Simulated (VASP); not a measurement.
# LiPH54C27O17F6 in VASP: single point with PBE0

Aim: the single point of LiPH54C27O17F6 with PBE0.

All numbers are computed with VASP 6.6.1; they aren't measurements. Logs are shortened: lines on timing, memory, paths and dates and some standing lists are left out, and cuts for length are marked.

## (1) The cell of the first run

The cell holds a disordered packing, 106 atoms: a = 10.578 Å, b = 10.578 Å, c = 10.578 Å, α = 90.00°, β = 90.00°, γ = 90.00°.

## (2) Single point, PBE0

POSCAR

```
LiPH54C27O17F6
1.0
   10.5781000000      0.0000000000      0.0000000000
    0.0000000000     10.5781000000      0.0000000000
    0.0000000000      0.0000000000     10.5781000000
C F H Li O P
27 6 54 1 17 1
Direct
    0.8877005966      0.4776650163      0.2901375424
    0.0109375686      0.4639082859      0.3589144183
    0.0922325859      0.3358445764      0.5275407666
    0.3003718543      0.3858702665      0.5924629795
    0.2851433645      0.4636510033      0.7106075134
    0.4838412319      0.7203676965      0.4948698638
[... 98 lines left out ...]
    0.8193597842      0.1758703309      0.7078558952
    1.0276318962      0.2251881412      0.0182776975
```

INCAR.step1

```
SYSTEM = LiPH54C27O17F6
ALGO = Normal ; EDIFF = 1E-5
ENCUT = 520 ; GGA = PE
ISIF = 2 ; ISMEAR = 0
LASPH = .True. ; LCHARG = .False.
LREAL = Auto ; LUSENCCL = .False.
LWAVE = .True. ; NBANDS = 216
NELM = 60 ; PREC = Accurate
SIGMA = 0.05
```

INCAR.step2

```
SYSTEM = LiPH54C27O17F6
AEXX = 0.25 ; ALGO = Normal
EDIFF = 1E-7 ; ENCUT = 520
GGA = PE ; ISIF = 2
ISMEAR = 0 ; ISTART = 1
LASPH = .True. ; LCHARG = .False.
LHFCALC = .True. ; LREAL = Auto
LUSENCCL = .False. ; LWAVE = .False.
NBANDS = 216 ; NELM = 60
PREC = Accurate ; PRECFOCK = Fast
SIGMA = 0.05
```

KPOINTS

```
k-points
0
Gamma
  1 1 1
  0 0 0
```

Potentials or basis: VASP PAW PBE potentials, release 64 (C, F, H, Li_sv, O, P).

Started as:

```console
cat potpaw_PBE.64/C/POTCAR potpaw_PBE.64/F/POTCAR potpaw_PBE.64/H/POTCAR potpaw_PBE.64/Li_sv/POTCAR potpaw_PBE.64/O/POTCAR potpaw_PBE.64/P/POTCAR > POTCAR
cp INCAR.step1 INCAR
mpirun -np 1 vasp_gam > vasp.out
cp INCAR.step2 INCAR
mpirun -np 1 vasp_gam > vasp.out
```

OUTCAR:

```text
SYSTEM = LiPH54C27O17F6
   AEXX = 0.25
   EDIFF = 1E-7
   ENCUT = 520
   GGA = PE
   ISIF = 2
   ISMEAR = 0
   ISTART = 1
   LASPH = .True.
   LHFCALC = .True.
   LREAL = Auto
   NELM = 60
   PREC = Accurate
   PRECFOCK = Fast

 ion  position               nearest neighbor table
   1  0.888  0.478  0.290-  35 1.10  36 1.10  34 1.10   2 1.50
   2  0.011  0.464  0.359-  37 1.10  38 1.10  89 1.46   1 1.50
   3  0.092  0.336  0.528-  90 1.22  89 1.32  91 1.32
   4  0.300  0.386  0.592-  39 1.10  40 1.10  91 1.46   5 1.50
   5  0.285  0.464  0.711-  43 1.10  42 1.10  41 1.10   4 1.50
   6  0.484  0.720  0.495-  44 1.10  45 1.10  46 1.10   7 1.51
   7  0.594  0.654  0.434-  48 1.10  47 1.10  92 1.45   6 1.51
   8  0.500  0.515  0.288-  93 1.21  94 1.34  92 1.34
   9  0.403  0.363  0.158-  50 1.10  49 1.10  94 1.45  10 1.51
  10  0.479  0.371  0.037-  53 1.10  52 1.10  51 1.10   9 1.51
  11  0.771  0.597  0.942-  55 1.10  54 1.10  56 1.10  12 1.51
  12  0.740  0.617  0.805-  57 1.10  58 1.10  95 1.45  11 1.51
  13  0.574  0.764  0.805-  96 1.21  97 1.34  95 1.34
  14  0.422  0.927  0.808-  59 1.10  60 1.10  97 1.45  15 1.50
  15  0.423  0.065  0.839-  63 1.10  61 1.10  62 1.10  14 1.50
  16  0.738  0.004  0.267-  64 1.10  65 1.10  99 1.43  17 1.53
  17  0.656  0.082  0.178-  66 1.10  67 1.11  98 1.42  16 1.53
[... 73 lines left out ...]
  91  0.194  0.406  0.507-   3 1.32   4 1.46
  92  0.563  0.526  0.398-   8 1.34   7 1.45
  93  0.469  0.601  0.220-   8 1.21
  94  0.477  0.392  0.269-   8 1.34   9 1.45
  95  0.696  0.744  0.780-  13 1.34  12 1.45
  96  0.497  0.685  0.838-  13 1.21
  97  0.551  0.887  0.787-  13 1.34  14 1.45
  98  0.560  0.995  0.143-  18 1.40  17 1.42
  99  0.716  0.876  0.228-  18 1.42  16 1.43
 100  0.088  0.777  0.261-  21 1.41  20 1.43
 101  0.048  0.740  0.056-  21 1.41  19 1.43
 102  0.996  0.778  0.673-  24 1.40  23 1.42
 103  0.048  0.986  0.698-  22 1.44  24 1.45  88 1.97
 104  0.634  0.282  0.686-  27 1.39  26 1.43
 105  0.819  0.176  0.708-  25 1.44  27 1.44  88 1.99
 106  0.028  0.225  0.018-  31 1.61  29 1.61  33 1.61  30 1.62  28 1.64  32 1.67

  LATTYP: Found a simple cubic cell.
 ALAT       =    10.5781000000

  Lattice vectors:

 A1 = (  10.5781000000,   0.0000000000,   0.0000000000)
 A2 = (   0.0000000000,  10.5781000000,   0.0000000000)
 A3 = (   0.0000000000,   0.0000000000,  10.5781000000)

Analysis of symmetry for initial positions (statically):
=====================================================================
 Subroutine PRICEL returns:
 Original cell was already a primitive cell.

 Routine SETGRP: Setting up the symmetry group for a
 simple cubic supercell.
[... 316 lines left out ...]
   ISMEAR =     0;   SIGMA  =   0.05  broadening in eV -4-tet -1-fermi 0-gaus
   EFERMI_NEDOS =   21; number of points for ismear=-14 and -15
   IALGO  =     38    algorithm
   IMIX   =      1    mixing-type and parameters
     AMIX     =   0.40;   BMIX     =  1.00
     AMIX_MAG =   1.60;   BMIX_MAG =  1.00
  volume/ion in A,a.u.               =      11.17        75.36
  Fermi-wavevector in a.u.,A,eV,Ry     =   1.051906  1.987815 15.054939  1.106507
  Thomas-Fermi vector in A             =   2.186968
   LORBIT       =      0    0 simple, 1 ext, 2 COOP (PROOUT), +10 PAW based schemes
   GGA     = PE    functional components
   LHFCALC =     T    Hartree Fock is set to
   PRECFOCK=fast      Normal, Fast or Accurate (Low or Medium for compatibility)
   ENCUT4O =  -1.0   cutoff for four orbital integrals eV
   NKREDX  =     1    reduce k-point grid by
   NKREDY  =     1    reduce k-point grid by
   NKREDZ  =     1    reduce k-point grid by
   AEXX    =    0.2500 exact exchange contribution
   HFSCREEN=    0.0000 screening length (either q_TF or 0.3 A-1)
   HFSCREENC=   0.0000 screening length for correlation (either q_TF or 0.3 A-1)
   ENCUTFOCK=  -1.0 apply spherical cutoff to Coloumb kernel
   IVDW    =     0    specifies the selected vdW correction
   LEPSILON=     F    determine dielectric tensor
   LRPA    =     F    only Hartree local field effects (RPA)
 non-spin polarized calculation
 Gauss-broadening in eV      SIGMA  =   0.05
  energy-cutoff  :      520.00
  volume of cell :     1183.65
 maximum number of plane-waves:     15900
 NGX is ok and might be reduce to    80
  NGX = 40; NGY = 40; NGZ = 40

 number of electron     314.0000006 magnetization

 Free energy of the ion-electron system (eV)
  ---------------------------------------------------
  ext. energy  EPLUGINS =         0.00000000
  ---------------------------------------------------
  free energy    TOTEN  =      -745.76385483 eV

  energy without entropy =     -745.76385483  energy(sigma->0) =     -745.76385483

 E-fermi :  -3.4108     XC(G=0):  -5.4074

 val. band max:       -3.7632802441   @ k =   0.0000   0.0000   0.0000
 cond. band min:       3.5131626551   @ k =   0.0000   0.0000   0.0000
 fundamental gap:      7.2764428992
 Fermi energy:        -3.4108155300

 k-point     1 :       0.0000    0.0000    0.0000
  band No.  band energies     occupation
      1     -49.4524      2.00000
      2     -31.6002      2.00000
      3     -29.5807      2.00000
      4     -29.4930      2.00000
      5     -29.4481      2.00000
      6     -28.8173      2.00000
[... 161 lines left out ...]
    168       4.9517      0.00000
    169       5.0750      0.00000
 [bands above 169 left out]

------------------------ aborting loop because EDIFF is reached ----------------------------------------

  FORCE on cell =-STRESS in cart. coord.  units (eV):
  Direction    XX          YY          ZZ          XY          YZ          ZX
  --------------------------------------------------------------------------------------
  -------------------------------------------------------------------------------------
  Total      -12.2554452    -12.3794949    -10.1143393     -1.9156652      2.4877368      0.8018201
  in kB      -16.5888648    -16.7567774    -13.6906824     -2.5930278      3.3673791      1.0853368
  external PRESSURE =     -15.6787749 kB  Pullay stress =       0.0000000 kB

 VOLUME and BASIS-vectors are now :
 -----------------------------------------------------------------------------
  energy-cutoff  :      520.00
  volume of cell :     1183.65
      direct lattice vectors                 reciprocal lattice vectors
    10.578100000  0.000000000  0.000000000     0.094534935  0.000000000  0.000000000
     0.000000000 10.578100000  0.000000000     0.000000000  0.094534935  0.000000000
     0.000000000  0.000000000 10.578100000     0.000000000  0.000000000  0.094534935

 POSITION                                       TOTAL-FORCE (eV/Angst)
 -----------------------------------------------------------------------------------
      9.39019      5.05279      3.06910        -0.273798      0.060355     -0.162766
      0.11570      4.90727      3.79663         0.299931      0.145055     -0.026687
      0.97565      3.55260      5.58038        -0.063506      0.001950     -0.029151
      3.17736      4.08177      6.26713         0.299814     -0.193483     -0.150732
      3.01628      4.90455      7.51688        -0.015171      0.179680      0.269760
      5.11812      7.62012      5.23478        -0.248031      0.160022      0.130097
[... 98 lines left out ...]
      8.66727      1.86037      7.48777        -0.189439      0.153417     -0.059839
      0.29229      2.38206      0.19334        -0.002853      0.036840     -0.037606
 -----------------------------------------------------------------------------------
    total drift:                               -0.014403     -0.135290      0.044867

  FREE ENERGIE OF THE ION-ELECTRON SYSTEM (eV)
  ---------------------------------------------------
  free  energy   TOTEN  =      -745.7638548301 eV

  energy  without entropy=     -745.7638548301  energy(sigma->0) =     -745.76385483
```

OUTCAR.step1:

```text
SYSTEM = LiPH54C27O17F6
   EDIFF = 1E-5
   ENCUT = 520
   GGA = PE
   ISIF = 2
   ISMEAR = 0
[... 685 lines left out ...]
      5.11812      7.62012      5.23478        -0.249644      0.169162      0.132229
[... 98 lines left out ...]
      8.66727      1.86037      7.48777         0.328480     -0.192945      0.195046
      0.29229      2.38206      0.19334        -0.002235      0.024014     -0.018911
 -----------------------------------------------------------------------------------
    total drift:                                0.004030      0.010370      0.019346

  FREE ENERGIE OF THE ION-ELECTRON SYSTEM (eV)
  ---------------------------------------------------
  free  energy   TOTEN  =      -595.7711567043 eV

  energy  without entropy=     -595.7711567043  energy(sigma->0) =     -595.77115670
```

OSZICAR.step1:

```text
N       E                     dE             d eps       ncg     rms          rms(c)
DAV:   1     0.266843080268E+04    0.26684E+04   -0.16899E+05   440   0.136E+03
DAV:   2    -0.339717860646E+03   -0.30081E+04   -0.28813E+04   552   0.329E+02
DAV:   3    -0.634128801801E+03   -0.29441E+03   -0.29229E+03   520   0.110E+02
DAV:   4    -0.643681327769E+03   -0.95525E+01   -0.95229E+01   624   0.191E+01
DAV:   5    -0.644114074696E+03   -0.43275E+00   -0.43252E+00   736   0.293E+00    0.449E+01
DAV:   6    -0.602801216532E+03    0.41313E+02   -0.87056E+01   488   0.191E+01    0.229E+01
DAV:   7    -0.596699712901E+03    0.61015E+01   -0.16803E+01   536   0.872E+00    0.991E+00
DAV:   8    -0.595829364480E+03    0.87035E+00   -0.21720E+00   544   0.370E+00    0.338E+00
DAV:   9    -0.595751790841E+03    0.77574E-01   -0.36768E-01   504   0.155E+00    0.946E-01
DAV:  10    -0.595765199761E+03   -0.13409E-01   -0.50108E-02   488   0.554E-01    0.453E-01
DAV:  11    -0.595770102040E+03   -0.49023E-02   -0.16283E-02   488   0.341E-01    0.178E-01
DAV:  12    -0.595771001827E+03   -0.89979E-03   -0.29389E-03   536   0.192E-01    0.880E-02
DAV:  13    -0.595771269828E+03   -0.26800E-03   -0.15257E-03   480   0.118E-01    0.570E-02
DAV:  14    -0.595771308409E+03   -0.38581E-04   -0.62921E-04   512   0.879E-02    0.332E-02
DAV:  15    -0.595771198407E+03    0.11000E-03   -0.25070E-04   488   0.600E-02    0.172E-02
DAV:  16    -0.595771162122E+03    0.36286E-04   -0.93158E-05   472   0.310E-02    0.117E-02
DAV:  17    -0.595771156704E+03    0.54173E-05   -0.12411E-05   376   0.116E-02
   1 F= -.59577116E+03 E0= -.59577116E+03  d E =-.145429E-17
```

Run time: 3.6 min. Hardware: 1 × NVIDIA H100 80GB with 1 thread of Intel Xeon Platinum 8481C at 2.70GHz (Sapphire Rapids), shared host; peak memory 1.7 GiB.

What came out:

| Quantity | Value |
| --- | --- |
| Free energy | -745.7639 eV |
| Largest force | 0.488 eV/Å |
| Band gap on the k mesh | 7.28 eV |

Forces in eV/Å, atoms in the order of the input:
```
C   -0.274  0.060 -0.163
C    0.300  0.145 -0.027
C   -0.064  0.002 -0.029
C    0.300 -0.193 -0.151
C   -0.015  0.180  0.270
C   -0.248  0.160  0.130
C    0.376  0.113 -0.032
C    0.043 -0.123  0.118
C   -0.346 -0.139  0.047
C    0.147  0.009 -0.249
C    0.091 -0.063  0.312
C    0.087 -0.179 -0.329
C    0.122  0.146 -0.071
C   -0.256 -0.214 -0.031
C   -0.028  0.301  0.092
C    0.194  0.087  0.260
C   -0.014  0.332 -0.044
C   -0.073 -0.342 -0.212
C    0.193 -0.142 -0.235
C    0.258 -0.109  0.173
C   -0.288  0.257  0.015
C    0.202  0.179 -0.217
C   -0.102 -0.172 -0.282
C   -0.116  0.086  0.394
C    0.100 -0.231 -0.205
C   -0.129  0.150 -0.264
C    0.131  0.092  0.393
F    0.161  0.378  0.189
F    0.065  0.190 -0.402
F    0.418 -0.185  0.003
F   -0.152 -0.378 -0.172
F   -0.066 -0.204  0.424
F   -0.394  0.167  0.027
H   -0.019 -0.237  0.227
H    0.064  0.278  0.185
H    0.254 -0.092 -0.213
H   -0.285  0.097  0.250
H   -0.114 -0.318 -0.176
H   -0.300 -0.102  0.203
H   -0.011  0.352 -0.078
H   -0.256 -0.005 -0.174
H    0.044 -0.296  0.066
H    0.231  0.111 -0.170
H    0.232 -0.048  0.231
H    0.113  0.178 -0.286
H   -0.085 -0.285 -0.118
H   -0.127 -0.222  0.331
H   -0.249  0.058 -0.225
H    0.299 -0.248  0.004
H    0.128  0.326 -0.057
H   -0.258  0.191 -0.007
H    0.169  0.107  0.228
H   -0.090 -0.310  0.076
H   -0.246 -0.206 -0.106
H    0.273 -0.040 -0.171
H   -0.125  0.303 -0.063
H   -0.289  0.004  0.208
H    0.288  0.234  0.115
H    0.128  0.253 -0.278
H    0.195  0.072  0.284
H   -0.154 -0.060 -0.300
H   -0.135 -0.174  0.235
H    0.294 -0.103 -0.054
H   -0.344 -0.097  0.033
H    0.087 -0.036 -0.352
H    0.163 -0.266 -0.130
H   -0.221 -0.108  0.296
H   -0.198 -0.015  0.357
H    0.252  0.297 -0.047
H   -0.247 -0.234  0.209
H   -0.038  0.337  0.118
H   -0.061  0.327 -0.187
H   -0.310 -0.203 -0.038
H   -0.162 -0.352  0.093
H    0.432 -0.032 -0.069
H   -0.331  0.085  0.031
H    0.089 -0.301  0.197
H    0.340 -0.117  0.059
H   -0.127  0.262  0.265
H   -0.170  0.103 -0.356
H    0.391 -0.127 -0.028
H    0.162  0.339  0.046
H   -0.315 -0.033  0.240
H   -0.207 -0.307  0.104
H    0.256  0.061  0.218
H    0.116  0.115 -0.377
H   -0.220 -0.382 -0.030
Li  -0.046 -0.034  0.019
O    0.326  0.037  0.118
O    0.047  0.328 -0.300
O   -0.211 -0.327  0.207
O   -0.187  0.205 -0.363
O    0.156 -0.363  0.287
O   -0.048  0.425 -0.135
O   -0.420 -0.167  0.148
O    0.297  0.314 -0.124
O   -0.140 -0.397  0.109
O    0.232 -0.016  0.006
O   -0.121  0.177 -0.130
O    0.090  0.047 -0.254
O    0.207  0.138  0.150
O   -0.062  0.184 -0.073
O   -0.070 -0.257 -0.030
O    0.209  0.022 -0.088
O   -0.189  0.153 -0.060
P   -0.003  0.037 -0.038
```

Caveat: the k points lie up to 0.59 Å⁻¹ apart; the cutoff is under 1.25 times the usual one of these potentials, so pressure, stress and relaxed cells hold a basis-set (Pulay) error; the PAW data sets were made with another functional, which shifts forces and pressure a little.
